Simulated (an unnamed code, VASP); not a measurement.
## Cross-check of BP between VASP and the unnamed code

Wanted: the spread between two codes on one cell, functional and k mesh. The cell is taken from a series of runs on this material, whose earlier steps may have relaxed, scaled, displaced or heated it; both programs get it as it stands.

Method: plane waves, with VASP 6.6.1 beside it; PBEsol, in unnamed-code development build.

In doubt: GW ran without a cut-off Coulomb interaction for the vacuum, so the values of those runs are not to be relied on.

## (1) The starting structure

The cell holds 2 atoms: 1 B and 1 P. Cell: a = 3.195 Å, b = 3.195 Å, c = 8.000 Å, α = 90.0°, β = 90.0°, γ = 120.0°. Vacuum lies along c.

## (2) the unnamed code: G0W0 gap, PBEsol

The unnamed code runs on its PAW soft_1 files.

Quasiparticle shifts depend on high empty states and on the cores, so they are the hardest test of two PAW sets.

input.yaml

```yaml
crystal:
  lattice:
    - [3.1951624472, 0.0, 0.0]
    - [-1.5975812236, 2.7670918485, 0.0]
    - [0.0, 0.0, 8.0]
  atoms:
    - { symbol: B, position: [0.3333333333, 0.6666666667, 0.5] }
    - { symbol: P, position: [0.6666666667, 0.3333333333, 0.5] }
  periodic: [true, true, true]
kpoints:
  mp_grid: { grid: [6, 6, 1] }
hamiltonian:
  xc: pbesol
  pseudopotentials: { kind: paw, paw: { folder: soft_1 }, xc_functional: pbe }
scf:
  occupations: { method: fixed }
gw:
  n_empty_bands: 65
  ecut_chi: 55.0
  qp_bands: [v2, c2]
  qp_kpoints: band_edges
  screening: { model: contour_deformation }
```

Started as:

```
dft run input.yaml --threads 4 --pin off --max-ram 17510MiB --backend cpu --events-out ev --progress --plain --runs-dir out
```

Numbers of over 12 decimals in the logs are rounded to 6 here.

The log of the run:

```text
Engine: dft (development build), aarch64-unknown-linux-gnu
Pseudopotentials: kind: paw
Pseudopotential: B, paw, valence charge 3, recommended cutoff 420 eV (normal), soft_1/B.paw
Pseudopotential: P, paw, valence charge 5, recommended cutoff 420 eV (normal), soft_1/P.paw
Functional definition: PBEsol
  exchange = pbesol_x
  correlation = pbesol_c
davidson cushion auto → on  (no smearing: the cushion is to keep the highest requested band from converging to the state above it; pin scf.eigensolver.cushion to override)
Crystal: 2 atoms, lattice volume = 70.730 Å³
Basis set: ecut = 420 eV, 1395 PW (Γ)
Bands: 8, of which v1, the nominal top of the filled ones, is band 4 counted from 1 (3 counted from 0)
Symmetry: 12 space group operations
Space group: P-6m2 (ITA 187), of the structure as read, at distance tolerance 4.1e-5 Å
k-points: 7 of 36 (time reversal used)
Non-local potential: B, projectors of the file, l = 0: 2, l = 1: 2, l = 2: 1
Non-local potential: P, projectors of the file, l = 0: 2, l = 1: 2, l = 2: 1
PAW form: soft (Blöchl's): semilocal exchange-correlation on the pseudo side does not see the compensation charge
PAW frozen core: B, regenerated for the run's functional, and the local potential with it (the file was generated under x = pbe(κ = 0.804, μ = 0.219515), c = pbe(β = 0.066725))
PAW frozen core: P, regenerated for the run's functional, and the local potential with it (the file was generated under x = pbe(κ = 0.804, μ = 0.219515), c = pbe(β = 0.066725))
PAW one-centre angular grid: B, 110 points (default); XC on 64 Gauss nodes
PAW one-centre angular grid: P, 110 points (default); XC on 64 Gauss nodes
Initial density: superposition of atomic densities (neutral atoms: chi_scale 0, normalization atom)
Initial wavefunctions: pseudopotential atomic-orbital guess
Functional: x = pbesol(κ = 0.804, μ = 0.123457), c = pbesol(β = 0.046)
SCF iter   1: F=—  HF=-893.422738 eV  |F-HF|=—  |Δ(HF+E_count)|=         —  Δρ=5.25e-2  dr2=2.31e0  ethr=1.00e-1  ⟨swp⟩=6.0  Hψ=243  notcnv=0
PPCG with updated residuals makes no iteration of this SCF: the run types basis.precision: f64, or is of a kind whose eigensolves stay in double precision
preconditioner: auto → none  [insulator: Δε(μ)=0.025 eV  Ē_g=12.136 eV  n_scr=4 (ndim 8)  ℏωp=12.5 eV  f_vac=0.426  ε∞_Penn≈2.1]
iter 2 solved again at ethr=2.57e-3 eV; its pass at ethr=2.89e-2 eV (dr2=2.06e-1 eV) is discarded
SCF iter   2: F=—  HF=-892.672946 eV  |F-HF|=—  |Δ(HF+E_count)|=   7.50e-1  Δρ=1.92e-2  dr2=2.13e-1  ethr=2.57e-3  ⟨swp⟩=2.9  Hψ=306  notcnv=0  defer=3
SCF iter   3: F=—  HF=-892.612105 eV  |F-HF|=—  |Δ(HF+E_count)|=   6.08e-2  Δρ=7.40e-3  dr2=2.16e-2  ethr=2.57e-3  ⟨swp⟩=2.7  Hψ=146  notcnv=0  defer=1
SCF iter   4: F=—  HF=-892.607865 eV  |F-HF|=—  |Δ(HF+E_count)|=   4.24e-3  Δρ=1.48e-3  dr2=7.83e-4  ethr=2.70e-4  ⟨swp⟩=2.6  Hψ=147  notcnv=0  defer=1
SCF iter   5: F=—  HF=-892.607901 eV  |F-HF|=—  |Δ(HF+E_count)|=   3.57e-5  Δρ=1.88e-4  dr2=2.29e-5  ethr=9.79e-6  ⟨swp⟩=3.4  Hψ=179  notcnv=0  defer=1
SCF iter   6: F=—  HF=-892.607896 eV  |F-HF|=—  |Δ(HF+E_count)|=   5.07e-6  Δρ=3.30e-5  dr2=6.93e-7  ethr=2.87e-7  ⟨swp⟩=3.6  Hψ=185  notcnv=0  defer=1
SCF iter   7: F=-892.607896 eV  HF=-892.607896 eV  |F-HF|=1.27e-8  |Δ(HF+E_count)|=   6.12e-8  Δρ=6.43e-6  dr2=2.56e-8  ethr=8.67e-9  ⟨swp⟩=3.4  Hψ=184  notcnv=0  defer=1
SCF 1 converged in 7 iterations: F = -892.607896 eV  dr2 = 2.56e-8
  greatest PAW one-centre occupation: 0.765 electrons in one spin orbital (limit 2), on the P atom at site 1 (counted from 0), in its partial waves of l = 0
NSCF: frozen V_eff on 1 k-points
NSCF: frozen V_eff on 1 k-points
[...]
G₀W₀ screening: q 1/7
[... further progress lines ...]
SCF converged after 7 iterations
Free energy (F): -892.607896 eV
Harris-Foulkes:  -892.607896 eV  (|F-HF|=1.27e-8)
Internal energy: -892.607896 eV  (E = F + TS)
E sigma→0 (E₀):  -892.607896 eV
Fermi energy:    -0.475769 eV
--- Per-component energies (eV) ---
  E_band       = -52.304233
  E_kinetic    = 117.933457
  E_local      = -575.009102  (includes V_loc(G=0)·N_el)
  E_nonlocal   = 40.941774
  E_hartree    = 236.382650
  E_xc         = -104.121890
  E_vxc        = -98.594082  (∫ρ·V_xc dr)
  E_paw        = -618.354075  (= ΣΔE_a)
  E_vpaw       = -10.343350  (= ΣTr[D̂ρ^β])
  E_aug_tail   = 0.000006  (compensation charges beyond the density's cutoff)
  E_ewald      = 9.558479
  E_core_change = 0.060807  (= ΣΔE_core)
  E_smearing   = -0.000000  (= −TS)
  E_closure    = -0.000000  (closes the sum)
  Σ components = -892.607896   (vs F -892.607896, Δ=0.00e0)
--- Band table (eV; the first three rows and the last of 7) ---
  k-point 0: bands = ["-14.2480", "-4.7247", "-2.1201", "-2.1201", "3.0242", "4.1722", "4.1722", "5.3146"]
  k-point 1: bands = ["-13.8231", "-4.2618", "-3.9293", "-2.8123", "3.4079", "3.6860", "5.7662", "6.2864"]
  k-point 2: bands = ["-12.6133", "-6.9639", "-3.7731", "-2.9363", "2.6731", "3.0474", "5.1242", "8.4053"]
  k-point 6: bands = ["-10.7473", "-8.4070", "-6.8655", "-0.4758", "0.3583", "5.8054", "6.8345", "7.8924"]
fft plans: ranked — 6 lengths (probe disabled); 4 noted on the structural route
--- G₀W₀: contour deformation, n_omega = 16, frequency_scale = 25.0000 eV, 36 q-points, 65 empty bands' worth ---
  ε⁻¹(q→0, 0) head = 0.143856
  undamped window: 0.6673 to 2.1514 eV across q-mesh
  static-remainder magnitude (band-truncation diagnostic): 0.0000 eV
  gw.qp_kpoints: band_edges: 5 of 7 stored k-points solved, in 1 pass; an edge of the gap read off the rows below is read off those points alone
    valence top: of the k-points left out ik 5 came nearest to being solved in a further pass, in band 4 (counted from 1, as in the quasiparticle table): it holds the edge there only if its correction is more favourable than any solved in that band by at least 1.278 eV; those differ by 0.000 eV
    conduction bottom: of the k-points left out ik 5 came nearest to being solved in a further pass, in band 5 (counted from 1, as in the quasiparticle table): it holds the edge there only if its correction is more favourable than any solved in that band by at least 1.162 eV; those differ by 0.013 eV
    ik  band        ε_KS         Σx   Σc(E_QP)       V_xc       Z   E_QP_lin       E_QP  E_QP is
     0     3  beyond_window: the residue of the level at -0.4758 eV is asked at E = -2.1201 eV, beyond the undamped window of 0.6673 eV
     0     4  beyond_window: the residue of the level at -0.4758 eV is asked at E = -2.1201 eV, beyond the undamped window of 0.6673 eV
     0     5  beyond_window: the residue of the level at 0.9357 eV is asked at E = 3.0242 eV, beyond the undamped window of 2.0021 eV
     0     6  beyond_window: the residue of the level at 3.0242 eV is asked at E = 4.1722 eV, beyond the undamped window of 0.6673 eV
     1     3  beyond_window: the residue of the level at -2.8123 eV is asked at E = -3.9293 eV, beyond the undamped window of 0.6673 eV
     1     4  beyond_window: the residue of the level at -1.7535 eV is asked at E = -2.8123 eV, beyond the undamped window of 0.6673 eV
     1     5  beyond_window: the residue of the level at 0.9357 eV is asked at E = 3.4079 eV, beyond the undamped window of 2.1514 eV
     1     6  beyond_window: the residue of the level at 0.9357 eV is asked at E = 3.6860 eV, beyond the undamped window of 2.1514 eV
     2     3  beyond_window: the residue of the level at -2.9363 eV is asked at E = -3.7731 eV, beyond the undamped window of 0.6673 eV
     2     4  beyond_window: the residue of the level at -1.7535 eV is asked at E = -2.9363 eV, beyond the undamped window of 1.1292 eV
     2     5  beyond_window: the residue of the level at 0.9357 eV is asked at E = 2.6731 eV, beyond the undamped window of 1.6079 eV
     2     6  beyond_window: the residue of the level at 0.9357 eV is asked at E = 3.0474 eV, beyond the undamped window of 1.6079 eV
     3     3  beyond_window: the residue of the level at -1.5669 eV is asked at E = -4.1463 eV, beyond the undamped window of 0.6673 eV
     3     4  beyond_window: the residue of the level at -0.4758 eV is asked at E = -1.6669 eV, beyond the undamped window of 1.1292 eV
     3     5      0.9357    -7.2635    -3.3000   -10.9521  0.6550     1.3435     1.3244  root
     3     6  beyond_window: the residue of the level at 0.9357 eV is asked at E = 2.3457 eV, beyond the undamped window of 0.6673 eV
     6     3  beyond_window: the residue of the level at -0.4758 eV is asked at E = -6.8655 eV, beyond the undamped window of 0.6673 eV
     6     4     -0.4758   -13.4716     0.6590   -12.7576  0.6511    -0.5311    -0.5308  root
     6     5      0.3583    -7.7050    -2.9625   -11.0694  0.6538     0.7797     0.7602  root
     6     6  beyond_window: the residue of the level at 0.3583 eV is asked at E = 5.8054 eV, beyond the undamped window of 0.6673 eV
```

The job ended after 4.1 s (4 threads of Arm Neoverse V1, shared host; peak memory 0.31 GiB).

The column dr2 measures how far the density is from self-consistency, as an energy; F and HF (Harris–Foulkes) agree once it is small.

(Continued in part 2 of 2.)

[Lines on the potential files, build, host, timing and source positions are cut from VASP's logs without a mark.]

[Logs are printed without paths, hosts, clocks, repeated set-up lines and the standing remarks that a program may print on its own settings, such as how far it seeks lower states.]

[Hosts, paths, dates, database ids (printed as entryN), source tags and the programs' standing remarks are cut or masked in the printed files.]

[VASP runs that did not converge can be left out without a line of their own.]
